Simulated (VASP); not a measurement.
# AlN in VASP: notebook, part 2 of 3

VASP 6.6.1.

## 3. Molecular dynamics, PBE

INCAR

```
PREC = Accurate ; ENCUT = 520
EDIFF = 1E-5 ; ISMEAR = -1
SIGMA = 0.05 ; LREAL = False
LASPH = True ; NELM = 100
ALGO = Normal ; ISIF = 2
LWAVE = False ; LCHARG = False
GGA = PE ; ISYM = 0
IBRION = 0 ; NSW = 40
POTIM = 2.0 ; TEBEG = 300.0
TEEND = 300.0 ; NELMIN = 4
RANDOM_SEED = 27173 0 0 ; MDALGO = 3
LANGEVIN_GAMMA = 30 30
```

KPOINTS

```
Automatic mesh
0
Gamma
  1 1 1
```

POSCAR

```
AlN
1.0
    5.2253880000      0.0754520000     -0.0146810000
    0.0754520000      5.6076760000      0.1886370000
   -0.0146810000      0.1886370000      5.5019230000
Al N
7 7
Direct
    0.4278186939      0.7119060753      0.2183619010
    0.0332174925      0.4789363149      0.4900045034
    0.9382041339      0.0259215030      0.7370839529
    0.4540262559      0.2369277830      0.1218886239
    0.9955812266      0.5236991163      0.9813886009
    0.4521575121      0.0912532415      0.7002767681
    0.9149071273      0.0502498849      0.2473856813
    0.1048365206      0.7295966859      0.7240558746
    0.2270531971      0.4452813163      0.2307814471
    0.8006472233      0.7131022836      0.2651627335
    0.3816088693      0.7695342082      0.8352042468
    0.7460243167      0.1792373774      0.9844734375
    0.1989247100      0.2670798677      0.7944006585
    0.7857250356      0.2118097545      0.4992552527
```

Potentials or basis: VASP PAW PBE potentials, release 64 (Al, N).

On the command line:

```bash
cat potpaw_PBE.64/Al/POTCAR potpaw_PBE.64/N/POTCAR > POTCAR
mpirun -np 1 vasp_gam > vasp.out
```

OUTCAR:

```text
PREC = Accurate
   ENCUT = 520
   EDIFF = 1E-5
   ISMEAR = -1
   LREAL = False
   LASPH = True
   NELM = 100
   ISIF = 2
   GGA = PE
   ISYM = 0
   IBRION = 0
   NSW = 40
   POTIM = 2.0
   TEBEG = 300.0
   NELMIN = 4

 ion  position               nearest neighbor table
   1  0.428  0.712  0.218-   9 1.85  10 1.96  11 2.12   4 2.75   2 2.85   5 2.87   4 2.96   7 3.23
                             7 3.25
   2  0.033  0.479  0.490-   9 1.77  14 2.01   8 2.01  10 2.10  13 2.15   5 2.74   5 2.80   1 2.85
                             3 2.86   7 2.91   6 3.20   4 3.32
   3  0.938  0.026  0.737-  14 1.79   8 1.86  12 1.93  13 1.99   6 2.56   7 2.69   6 2.73   7 2.82
                             2 2.86   5 3.05   5 3.20
   4  0.454  0.237  0.122-  12 1.74   9 1.78  13 2.23   6 2.51   7 2.67   1 2.75   5 2.92   1 2.96
                             7 3.10   6 3.23   2 3.32   5 3.36
   5  0.996  0.524  0.981-   9 1.85   8 1.87  13 2.10  10 2.19  12 2.36   2 2.74   2 2.80   1 2.87
                             4 2.92   7 2.99   3 3.05   3 3.20   4 3.36
   6  0.452  0.091  0.700-  13 1.73  11 1.95  14 2.17  12 2.27   4 2.51   3 2.56   3 2.73   2 3.20
                             4 3.23
   7  0.915  0.050  0.247-  12 1.79  14 1.83  10 2.00   4 2.67   3 2.69   3 2.82   2 2.91   5 2.99
                             4 3.10   1 3.23   1 3.25
   8  0.105  0.730  0.724-  11 1.60   3 1.86   5 1.87   2 2.01
   9  0.227  0.445  0.231-   2 1.77   4 1.78   5 1.85   1 1.85
  10  0.801  0.713  0.265-   1 1.96   7 2.00   2 2.10   5 2.19
  11  0.382  0.770  0.835-   8 1.60   6 1.95   1 2.12
[... 160 lines left out ...]
  external PRESSURE =      16.7078080 kB  Pullay stress =       0.0000000 kB
[... 151 lines left out ...]
  ENERGY OF THE ELECTRON-ION-THERMOSTAT SYSTEM (eV)
  ---------------------------------------------------
% ion-electron   TOTEN  =       -92.464898  see above
  kinetic energy EKIN   =         0.695604
  kin. lattice  EKIN_LAT=         0.000000  (temperature  384.39 K)
  nose potential ES     =         0.000000
  nose kinetic   EPS    =         0.000000
  ---------------------------------------------------
  total energy   ETOTAL =       -91.769294 eV

[... ionic steps 4 to 37 ...]

--------------------------------------- Ionic step       38  -------------------------------------------

 number of electron      55.9999997 magnetization

------------------------ aborting loop because EDIFF is reached ----------------------------------------
[... 111 lines left out ...]
--------------------------------------- Ionic step       40  -------------------------------------------

 number of electron      55.9999999 magnetization

 Free energy of the ion-electron system (eV)
  ---------------------------------------------------
  ext. energy  EPLUGINS =         0.00000000
  ---------------------------------------------------
  free energy    TOTEN  =       -94.44142406 eV

  energy without entropy =      -94.44142406  energy(sigma->0) =      -94.44142406

 E-fermi :   6.9987     XC(G=0): -10.4701

 val. band max:        5.8100237521   @ k =   0.0000   0.0000   0.0000
 cond. band min:       8.9273703925   @ k =   0.0000   0.0000   0.0000
 fundamental gap:      3.1173466404
 Fermi energy:         6.9987464337

 k-point     1 :       0.0000    0.0000    0.0000
  band No.  band energies     occupation
      1     -11.0335      2.00000
      2      -9.2487      2.00000
      3      -8.4240      2.00000
      4      -7.8702      2.00000
      5      -7.2602      2.00000
      6      -7.0704      2.00000
[... 75 lines left out ...]
  ENERGY OF THE ELECTRON-ION-THERMOSTAT SYSTEM (eV)
  ---------------------------------------------------
% ion-electron   TOTEN  =       -94.441424  see above
  kinetic energy EKIN   =         0.637718
  kin. lattice  EKIN_LAT=         0.000000  (temperature  352.40 K)
  nose potential ES     =         0.000000
  nose kinetic   EPS    =         0.000000
  ---------------------------------------------------
  total energy   ETOTAL =       -93.803706 eV
```

CONTCAR:

```text
AlN
   1.00000000000000
     5.2253879999999997    0.0754520000000000   -0.0146810000000000
     0.0754520000000000    5.6076759999999997    0.1886370000000000
    -0.0146810000000000    0.1886370000000000    5.5019229999999997
  Al              N
     7     7
Direct
     0.4513406142448342    0.7348526638511867    0.1534971870949994
     0.0441076326042469    0.5142671425224699    0.5205177728362232
[... 26 lines left out ...]
  0.77266100E-03  0.74418784E-02  0.64203784E-03

           1
   2.00000000000000
  0.10000000E+01  0.00000000E+00  0.00000000E+00  0.00000000E+00
  0.45051190E+00  0.73228712E+00  0.15483751E+00
  0.44840886E-01  0.51211491E+00  0.52085089E+00
  0.49331996E-03  0.41346460E-01  0.78651687E+00
  0.40356788E+00  0.22410915E+00  0.10013122E+00
  0.97718999E+00  0.53206066E+00  0.25376592E-01
  0.50080897E+00  0.10884979E+00  0.66146540E+00
[... 34 lines left out ...]
  0.00000000E+00  0.00000000E+00  0.00000000E+00
  0.00000000E+00  0.00000000E+00  0.00000000E+00
```

Run time: 2.6 min. Hardware: 1 thread of Intel Xeon 6975P-C (Granite Rapids), shared host; peak memory 0.24 GiB.

Caveat: the k points lie up to 1.20 Å⁻¹ apart.

## 4. Relaxation of cell and atoms, PBE

INCAR

```
ALGO     = Normal         # electronic algorithm
EDIFF    = 1E-7           # SCF threshold, eV
EDIFFG   = -0.04          # ionic threshold
ENCUT    = 600            # plane-wave cutoff, eV
GGA      = PE             # functional
IBRION   = 2              # ionic algorithm
ISIF     = 3              # what is computed and relaxed
ISMEAR   = 0              # smearing method
ISYM     = 0            
LASPH    = True           # aspherical terms in the spheres
LCHARG   = False          # write CHGCAR
LREAL    = False          # projectors in reciprocal space
LWAVE    = False          # write WAVECAR
NELM     = 60             # most SCF steps
NSW      = 90             # ionic steps
PREC     = Accurate       # precision mode
SIGMA    = 0.1            # smearing width, eV
```

KPOINTS

```
Automatic mesh
0
Gamma
  2 2 2
  0.5 0.5 0.5
```

POSCAR

```
AlN
1.0
    5.2253880000      0.0754520000     -0.0146810000
    0.0754520000      5.6076760000      0.1886370000
   -0.0146810000      0.1886370000      5.5019230000
Al N
7 7
Direct
    0.3614524670      0.8137044952      0.1650214773
    0.0720882648      0.5119127905      0.5502365986
    0.9282060110      0.1053448672      0.8004338848
    0.4124796570      0.3965251192      0.9652334274
    0.8862366059      0.5918256899      0.0824340361
    0.4446974056      0.0423924368      0.5862784987
    0.8886749396      0.0672311326      0.2813738525
    0.0368346735      0.7455958411      0.7921939975
    0.2056749544      0.5078527537      0.2420049868
    0.7017658714      0.7949776599      0.2768809757
    0.3582545888      0.7646627417      0.8288261013
    0.7532753012      0.2930207804      0.0276577467
    0.2239361309      0.2575779916      0.7347283525
    0.7483965571      0.1973975488      0.5294191991
```

On the command line:

```bash
cat potpaw_PBE.64/Al/POTCAR potpaw_PBE.64/N/POTCAR > POTCAR
mpirun -np 1 vasp_std > vasp.out
```

It took 12 min on 1 thread of Intel Xeon 6975P-C (Granite Rapids), shared host; peak memory 0.29 GiB.

It converged, with:

```
Free energy                            : -95.7943 eV
Relaxed volume                         : 11.58 Å³/atom
Relaxed cell                           : a = 5.221 Å, b = 5.410 Å, c = 5.864 Å, α = 92.41°, β = 78.87°, γ = 87.08°
Space group after relaxing (to 0.05 Å) : P1 (No. 1)
Energy gained by relaxing              : 145.5 meV/atom
Ionic steps                            : 46
Pressure after relaxing                : 0.0 GPa
Largest force after relaxing           : 0.029 eV/Å
Band gap on the k mesh                 : 2.25 eV, indirect (least direct gap 2.35 eV)
```

Forces in eV/Å, atoms in the order of the input:
```
Al  -0.007 -0.007 -0.009
Al   0.008  0.006  0.003
Al   0.010  0.016 -0.005
Al   0.006  0.000 -0.007
Al  -0.008 -0.012  0.007
Al   0.001 -0.015  0.004
Al  -0.001 -0.001 -0.013
N    0.003  0.010  0.008
N    0.005 -0.007  0.007
N   -0.001  0.003  0.008
N   -0.009  0.010 -0.006
N    0.006  0.011 -0.013
N   -0.008 -0.005 -0.012
N   -0.003 -0.009  0.027
```

Stress tensor (GPa, compression positive):
```
-0.03  0.02 -0.05
 0.02 -0.03  0.06
-0.05  0.06  0.06
```

Step by step:
```tsv
step	energy change (eV)	largest force (eV/Å)	pressure (GPa)	volume (Å³)
1	0.0000	1.8060	2.23	161.00
3	-0.5814	1.3503	-1.93	164.00
5	-0.7490	0.5992	0.40	162.03
7	-0.8000	0.3882	-0.24	162.26
9	-0.8425	0.4965	0.03	161.76
11	-0.8884	0.4204	0.54	161.32
13	-0.9138	0.2494	-0.30	162.17
15	-0.9411	0.4062	0.48	161.68
17	-0.9792	0.4422	-0.17	162.27
19	-0.9913	0.7091	-0.73	162.79
21	-1.0364	0.7087	-0.75	162.78
23	-1.1911	1.3095	-0.61	162.54
25	-1.2821	1.7205	-0.32	162.23
27	-1.2907	1.8746	-0.19	162.12
29	-1.5205	1.3454	0.02	161.86
31	-1.7117	1.2479	0.89	161.30
33	-1.9205	0.6117	-0.67	162.44
35	-1.9831	0.4191	0.16	161.48
37	-2.0090	0.3392	0.31	161.33
39	-2.0271	0.2346	-0.08	161.92
41	-2.0335	0.1191	-0.04	161.99
43	-2.0357	0.0668	0.06	161.93
45	-2.0369	0.0658	-0.02	162.04
46	-2.0374	0.0286	0.00	162.06
```

Final structure:
```xyz
14
Lattice="5.1943 0.1192 0.5116 0.1634 5.4064 -0.1102 0.5665 -0.1454 5.8343" Properties=species:S:1:pos:R:3 pbc="T T T"
Al    1.7906    4.6376    0.9774
Al    0.8494    2.3581    3.1951
Al    5.4957    0.4552    5.1805
Al    2.7067    2.0877    5.6957
Al    4.6425    3.4078    0.9848
Al    3.1869    5.2634    3.6475
Al    4.5809    0.6946    1.9011
N     0.9362    3.8351    4.5814
N     1.0351    2.8624    1.3932
N     3.4599    4.6328    1.8620
N     2.5306    3.9157    4.9271
N     3.8414    1.7605    0.5443
N     1.8737    1.2050    4.2773
N     4.5907    1.0543    3.6831
```

Levels at points of the mesh, in eV from the valence-band top:
```csv
k point,band 26,band 27,band 28,band 29,band 30,band 31
"(0.25, 0.25, 0.25)",-1.45,-1.17,-0.19,2.25,3.03,4.03
```

Caveat: the k points lie up to 0.61 Å⁻¹ apart in the final cell.

[end of part 2 of 3]
